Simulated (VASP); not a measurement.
Runs of VASP 6.6.1 on Al4Ag. It takes space group Im-3m (No. 229, cubic). The conventional cell has a = 5.414 Å, b = 5.414 Å, c = 5.414 Å, α = 90.00°, β = 90.00°, γ = 90.00°. Al (site symmetry -3m) is surrounded by 2 Ag at 2.34 Å. Ag (site symmetry m-3m) has 8 Al at 2.34 Å as nearest neighbours. The cell was built by a generator and needn't be a form met in nature.

```csv
task,level,cell,cutoff (eV),smearing,pressure (GPa),relaxed volume (Å³/atom)
single point,PBE,as given,520,fermi-dirac 0.05 eV,32.9,-
relaxation of cell and atoms,PBE,relaxed,600,methfessel-paxton 0.2 eV,0.0,(a)
relaxation of cell and atoms,BLYP,relaxed from: cell strained at random at fixed volume,600,methfessel-paxton 0.1 eV,0.0,22.42
relaxation of cell and atoms,RPBE,relaxed,600,methfessel-paxton 0.2 eV,0.0,21.29
```

Alike in all rows: potentials or basis VASP PAW PBE potentials, release 64 (Al, Ag); no spin polarisation; k mesh 7 × 7 × 7.

Question: Estimate the missing entries.

Answer: (a) 20.85.

Caveats: the volume moved by over 15 % at a fixed basis, so the end points are rough (some runs); the PAW data sets were made with another functional, which shifts forces and pressure a little (some runs); the pressure on the cell as given is tens of GPa (some runs).

Wall time of the runs with 5 atoms in the input: PBE single point, 25 s; PBE cell relaxation, 1.9 min; RPBE cell relaxation, 2.3 min; BLYP cell relaxation, 25 min. They ran on one MPI rank of Intel Xeon Platinum 8488C (Sapphire Rapids). Launch command: `mpirun -np 1 vasp_std > vasp.out`. Each time covers all that its run computed. The hosts were shared with other jobs, which can slow a run.
